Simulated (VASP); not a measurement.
OSZICAR of a VASP run on RuTe (relaxed from the CsCl type structure, space group Pm-3m):

**OSZICAR**
```
       N       E                     dE             d eps       ncg     rms          rms(c)
DAV:   1     0.439434858987E+02    0.43943E+02   -0.10144E+04  1212   0.108E+03
DAV:   2    -0.516962646166E+02   -0.95640E+02   -0.93422E+02  1172   0.261E+02
DAV:   3    -0.542454223098E+02   -0.25492E+01   -0.24910E+01  1192   0.408E+01
DAV:   4    -0.542824871103E+02   -0.37065E-01   -0.37034E-01  1360   0.468E+00
DAV:   5    -0.542829915419E+02   -0.50443E-03   -0.50441E-03  1230   0.474E-01    0.812E+00
DAV:   6    -0.487400140401E+02    0.55430E+01   -0.50312E+00   986   0.248E+01    0.519E+00
DAV:   7    -0.484509094901E+02    0.28910E+00   -0.86540E-01  1020   0.917E+00    0.282E+00
DAV:   8    -0.483669205476E+02    0.83989E-01   -0.40170E-01  1130   0.411E+00    0.144E+00
DAV:   9    -0.482495889677E+02    0.11733E+00   -0.52673E-01  1124   0.536E+00    0.150E+00
DAV:  10    -0.484493958431E+02   -0.19981E+00   -0.27341E-01  1082   0.421E+00    0.304E-01
DAV:  11    -0.484718443410E+02   -0.22448E-01   -0.19263E-02  1094   0.113E+00    0.974E-02
DAV:  12    -0.484716679400E+02    0.17640E-03   -0.65221E-04  1112   0.223E-01    0.523E-02
DAV:  13    -0.484722995472E+02   -0.63161E-03   -0.86084E-04  1118   0.237E-01    0.148E-02
DAV:  14    -0.484723547329E+02   -0.55186E-04   -0.14085E-04  1024   0.950E-02    0.110E-02
DAV:  15    -0.484723640171E+02   -0.92842E-05   -0.13332E-05  1178   0.382E-02    0.508E-03
DAV:  16    -0.484723717960E+02   -0.77789E-05   -0.38152E-06  1016   0.215E-02    0.281E-03
DAV:  17    -0.484723774523E+02   -0.56563E-05   -0.40105E-06  1118   0.158E-02    0.196E-03
DAV:  18    -0.484723781802E+02   -0.72786E-06   -0.15604E-06   798   0.111E-02
   1 F= -.48472378E+02 E0= -.48471625E+02  d E =-.484724E+02
       N       E                     dE             d eps       ncg     rms          rms(c)
DAV:   1    -0.129261055678E+03   -0.80789E+02   -0.15130E+03   998   0.409E+02    0.114E+02
DAV:   2    -0.527308919681E+02    0.76530E+02   -0.25322E+02   980   0.191E+02    0.324E+01
DAV:   3    -0.504292207288E+02    0.23017E+01   -0.81744E+00  1100   0.307E+01    0.152E+01
DAV:   4    -0.490009374669E+02    0.14283E+01   -0.13143E+01  1106   0.385E+01    0.160E+01
DAV:   5    -0.488796813908E+02    0.12126E+00   -0.77027E-01  1094   0.938E+00    0.116E+01
DAV:   6    -0.488615394605E+02    0.18142E-01   -0.46388E-02  1236   0.221E+00    0.141E+01
DAV:   7    -0.489001704943E+02   -0.38631E-01   -0.35917E-01  1316   0.655E+00    0.366E+00
DAV:   8    -0.489119001761E+02   -0.11730E-01   -0.54628E-02  1204   0.234E+00    0.552E-01
DAV:   9    -0.489120048186E+02   -0.10464E-03   -0.14700E-03  1232   0.337E-01    0.576E-01
DAV:  10    -0.489120137603E+02   -0.89417E-05   -0.41727E-05  1228   0.519E-02    0.727E-01
DAV:  11    -0.489120588732E+02   -0.45113E-04   -0.24594E-04  1088   0.138E-01    0.188E-01
DAV:  12    -0.489120503675E+02    0.85057E-05   -0.34879E-05  1244   0.614E-02    0.162E-01
DAV:  13    -0.489120541403E+02   -0.37728E-05   -0.68392E-06  1076   0.251E-02    0.142E-01
DAV:  14    -0.489120513752E+02    0.27650E-05   -0.10515E-05  1052   0.232E-02    0.132E-02
DAV:  15    -0.489120518077E+02   -0.43249E-06   -0.14659E-06   734   0.130E-02
   2 F= -.48912052E+02 E0= -.48911269E+02  d E =-.439674E+00
       N       E                     dE             d eps       ncg     rms          rms(c)
DAV:   1    -0.677286968430E+02   -0.18817E+02   -0.29752E+02   998   0.226E+02    0.640E+01
DAV:   2    -0.566548074162E+02    0.11074E+02   -0.20424E+02  1048   0.127E+02    0.289E+01
DAV:   3    -0.499372182821E+02    0.67176E+01   -0.19067E+01  1010   0.380E+01    0.220E+01
DAV:   4    -0.499288310678E+02    0.83872E-02   -0.46570E-01  1178   0.616E+00    0.172E+01
DAV:   5    -0.498766308844E+02    0.52200E-01   -0.12566E-01  1058   0.249E+00    0.967E+00
DAV:   6    -0.498531316349E+02    0.23499E-01   -0.22789E-01  1148   0.345E+00    0.169E+00
DAV:   7    -0.498649014942E+02   -0.11770E-01   -0.54907E-02  1070   0.216E+00    0.142E+00
DAV:   8    -0.498732930108E+02   -0.83915E-02   -0.10306E-02  1196   0.991E-01    0.411E-01
DAV:   9    -0.498729663324E+02    0.32668E-03   -0.46796E-03  1214   0.644E-01    0.835E-02
DAV:  10    -0.498737347699E+02   -0.76844E-03   -0.96622E-04  1058   0.324E-01    0.465E-02
DAV:  11    -0.498737389762E+02   -0.42063E-05   -0.66570E-05  1214   0.818E-02    0.422E-02
DAV:  12    -0.498737457105E+02   -0.67343E-05   -0.86897E-06  1114   0.330E-02    0.252E-02
DAV:  13    -0.498737467450E+02   -0.10345E-05   -0.34397E-06  1100   0.178E-02    0.932E-03
DAV:  14    -0.498737466717E+02    0.73258E-07   -0.80687E-07   550   0.960E-03
   3 F= -.49873747E+02 E0= -.49871915E+02  d E =-.140137E+01
       N       E                     dE             d eps       ncg     rms          rms(c)
DAV:   1    -0.499122075968E+02   -0.38461E-01   -0.55474E-01   998   0.908E+00    0.156E+00
DAV:   2    -0.498945745645E+02    0.17633E-01   -0.30378E-01  1004   0.568E+00    0.884E-01
DAV:   3    -0.498771717557E+02    0.17403E-01   -0.46435E-02  1016   0.218E+00    0.256E-01
DAV:   4    -0.498767175291E+02    0.45423E-03   -0.24914E-03  1102   0.321E-01    0.109E-01
DAV:   5    -0.498767513433E+02   -0.33814E-04   -0.35390E-04  1046   0.205E-01    0.112E-01
DAV:   6    -0.498767605168E+02   -0.91735E-05   -0.10214E-04  1220   0.811E-02    0.595E-02
DAV:   7    -0.498767821485E+02   -0.21632E-04   -0.68662E-05  1148   0.752E-02    0.134E-02
DAV:   8    -0.498767949432E+02   -0.12795E-04   -0.19039E-05  1106   0.407E-02    0.496E-03
DAV:   9    -0.498767949216E+02    0.21567E-07   -0.60218E-07   802   0.685E-03
   4 F= -.49876795E+02 E0= -.49874989E+02  d E =-.140442E+01
       N       E                     dE             d eps       ncg     rms          rms(c)
DAV:   1    -0.498954764443E+02   -0.18682E-01   -0.29444E-01   998   0.663E+00    0.112E+00
DAV:   2    -0.498857638738E+02    0.97126E-02   -0.15774E-01  1004   0.410E+00    0.626E-01
DAV:   3    -0.498771105241E+02    0.86533E-02   -0.23541E-02  1016   0.155E+00    0.182E-01
DAV:   4    -0.498768828286E+02    0.22770E-03   -0.12475E-03  1108   0.231E-01    0.786E-02
DAV:   5    -0.498769010995E+02   -0.18271E-04   -0.17320E-04  1046   0.145E-01    0.815E-02
DAV:   6    -0.498769074325E+02   -0.63330E-05   -0.49066E-05  1226   0.569E-02    0.441E-02
DAV:   7    -0.498769197632E+02   -0.12331E-04   -0.33569E-05  1160   0.531E-02    0.827E-03
DAV:   8    -0.498769255562E+02   -0.57930E-05   -0.10102E-05  1070   0.299E-02    0.341E-03
DAV:   9    -0.498769256093E+02   -0.53131E-07   -0.30662E-07   670   0.512E-03
   5 F= -.49876926E+02 E0= -.49875108E+02  d E =-.140455E+01
       N       E                     dE             d eps       ncg     rms          rms(c)
DAV:   1    -0.498960996979E+02   -0.19174E-01   -0.31754E-01   992   0.691E+00    0.109E+00
DAV:   2    -0.498841334640E+02    0.11966E-01   -0.15244E-01   992   0.404E+00    0.612E-01
DAV:   3    -0.498769058261E+02    0.72276E-02   -0.21554E-02   992   0.148E+00    0.178E-01
DAV:   4    -0.498767513896E+02    0.15444E-03   -0.90541E-04  1094   0.268E-01    0.675E-02
DAV:   5    -0.498767494233E+02    0.19663E-05   -0.12286E-04  1052   0.117E-01    0.660E-02
DAV:   6    -0.498767347488E+02    0.14674E-04   -0.86574E-05  1208   0.782E-02    0.174E-02
DAV:   7    -0.498767546773E+02   -0.19928E-04   -0.28270E-05  1178   0.461E-02    0.130E-02
DAV:   8    -0.498767545795E+02    0.97744E-07   -0.14328E-06   882   0.104E-02
   6 F= -.49876755E+02 E0= -.49874950E+02  d E =0.171030E-03
       N       E                     dE             d eps       ncg     rms          rms(c)
DAV:   1    -0.498841503948E+02   -0.73957E-02   -0.11273E-01   998   0.410E+00    0.686E-01
DAV:   2    -0.498803549640E+02    0.37954E-02   -0.59328E-02   992   0.251E+00    0.384E-01
DAV:   3    -0.498771487372E+02    0.32062E-02   -0.86816E-03   992   0.946E-01    0.111E-01
DAV:   4    -0.498770696759E+02    0.79061E-04   -0.43580E-04  1108   0.141E-01    0.475E-02
DAV:   5    -0.498770766392E+02   -0.69633E-05   -0.62294E-05  1028   0.866E-02    0.481E-02
DAV:   6    -0.498770803340E+02   -0.36948E-05   -0.17483E-05  1220   0.340E-02    0.258E-02
DAV:   7    -0.498770864081E+02   -0.60740E-05   -0.10535E-05  1178   0.296E-02    0.483E-03
DAV:   8    -0.498770876855E+02   -0.12775E-05   -0.33244E-06  1082   0.173E-02    0.231E-03
DAV:   9    -0.498770877193E+02   -0.33709E-07   -0.11870E-07   526   0.339E-03
   7 F= -.49877088E+02 E0= -.49875279E+02  d E =-.162110E-03
```

### Question
Which electronic solver shows in the log?

### Answer
It is blocked Davidson (ALGO = Normal, or the opening steps of other solvers). The INCAR had ALGO = Normal.

### Question
Can the final energy be trusted as converged?

### Answer
The run converged. It stopped with EDIFF = 1E-6, NELM = 100, NSW = 60 and EDIFFG = -0.01 after 7 ionic steps (r2SCAN meta-GGA, plane waves, VASP's PBE PAW potentials (set 64)). Energy and stress use the plane-wave basis of the starting cell.

The structure was generated: RuTe was put into the CsCl type type (Pm-3m), which need not be its known phase. This run relaxes it. Symmetry was kept, so distortions that lower it aren't found.
